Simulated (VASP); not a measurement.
Method: PBE GGA with D3 dispersion (Becke-Johnson damping), VASP's PBE PAW potentials (set 64) (plane waves; VASP).

The input files of a VASP run:

INCAR:
```
SYSTEM = Cs
PREC = Accurate; ENCUT = 520; LREAL = .FALSE.
LASPH = .TRUE.; ICHARG = 11
EDIFF = 1E-7; NELM = 100; ALGO = Normal
LMAXMIX = 4
ISMEAR = 0; SIGMA = 0.05
GGA = PE; IVDW = 12
LWAVE = .FALSE.; LCHARG = .FALSE.; LORBIT = 11
```

**KPOINTS**
```
k-points along high-symmetry lines
15
Line-mode
Reciprocal
  0.000000   0.000000   0.000000 ! GAMMA
  0.500000  -0.500000   0.500000 ! H

  0.500000  -0.500000   0.500000 ! H
 -0.000000   0.000000   0.500000 ! N

 -0.000000   0.000000   0.500000 ! N
  0.000000   0.000000   0.000000 ! GAMMA

  0.000000   0.000000   0.000000 ! GAMMA
  0.250000   0.250000   0.250000 ! P

  0.250000   0.250000   0.250000 ! P
  0.500000  -0.500000   0.500000 ! H

  0.250000   0.250000   0.250000 ! P
 -0.000000   0.000000   0.500000 ! N
```

### POSCAR
```
Cs
1
   -3.0233569608     3.0233569608     3.0233569608
    3.0233569608    -3.0233569608     3.0233569608
    3.0233569608     3.0233569608    -3.0233569608
Cs
1
Direct
  0.0000000000   0.0000000000   0.0000000000
```

POTCAR, in this order: Cs_sv (PBE.64 set). Program: vasp_std. Read from the step before: CHGCAR.

Output

File OSZICAR:
```
       N       E                     dE             d eps       ncg     rms          rms(c)
DAV:   1     0.545409060226E+02    0.54541E+02   -0.30314E+03  1440   0.783E+02
DAV:   2     0.353190294998E+01   -0.51009E+02   -0.49823E+02  2000   0.121E+02
DAV:   3    -0.973546920951E+00   -0.45054E+01   -0.45046E+01  1504   0.451E+01
DAV:   4    -0.102937229945E+01   -0.55825E-01   -0.55825E-01  2568   0.599E+00
DAV:   5    -0.102945155713E+01   -0.79258E-04   -0.79257E-04  1928   0.138E-01
DAV:   6    -0.102945158650E+01   -0.29371E-07   -0.29434E-07  2488   0.322E-03
   1 F= -.11218653E+01 E0= -.11214725E+01  d E =-.785548E-03
```

### OUTCAR
```
 val. band max:        0.7068873213   @ k =   0.1071  -0.1071   0.5000

 cond. band min:       0.7707450650   @ k =   0.0893   0.0893   0.4107



 k-point     1 :       0.0000    0.0000    0.0000
  band No.  band energies     occupation
      1     -23.2826      2.00000
      2     -10.0191      2.00000
      3     -10.0191      2.00000
      4     -10.0191      2.00000
      5      -1.1640      2.00000
      6       3.0709      0.00000
      7       3.0709      0.00000
      8       3.0709      0.00000

 k-point     2 :       0.0357   -0.0357    0.0357
  band No.  band energies     occupation
      1     -23.2824      2.00000
      2     -10.0219      2.00000
      3     -10.0205      2.00000
      4     -10.0205      2.00000
      5      -1.1344      2.00000
      6       3.0500      0.00000
      7       3.0500      0.00000
      8       3.0874      0.00000

 k-point     3 :       0.0714   -0.0714    0.0714
  band No.  band energies     occupation
      1     -23.2818      2.00000
      2     -10.0299      2.00000
      3     -10.0244      2.00000
      4     -10.0244      2.00000
      5      -1.0465      2.00000
      6       2.9954      0.00000
      7       2.9954      0.00000
      8       3.1368      0.00000

 k-point     4 :       0.1071   -0.1071    0.1071
  band No.  band energies     occupation
      1     -23.2809      2.00000
      2     -10.0421      2.00000
      3     -10.0307      2.00000
      4     -10.0307      2.00000
      5      -0.9031      2.00000
      6       2.9260      0.00000
      7       2.9260      0.00000
      8       3.2220      0.00000

 k-point     5 :       0.1429   -0.1429    0.1429
  band No.  band energies     occupation
      1     -23.2796      2.00000
      2     -10.0570      2.00000
      3     -10.0391      2.00000
      4     -10.0391      2.00000
      5      -0.7090      2.00000
      6       2.8615      0.00000
      7       2.8615      0.00000
      8       2.9733      0.00000
...
```

The density is held fixed in this step, so its total energy and stress have no physical meaning. Unless said otherwise, spin-orbit coupling is left out, though it shifts the bands of the heavy elements here.

The crystal is Cs in the bcc structure, a metal. The band maximum and minimum printed above are only the levels next to the Fermi level at the sampled k-points, so the space between them is no band gap. It was relaxed first.
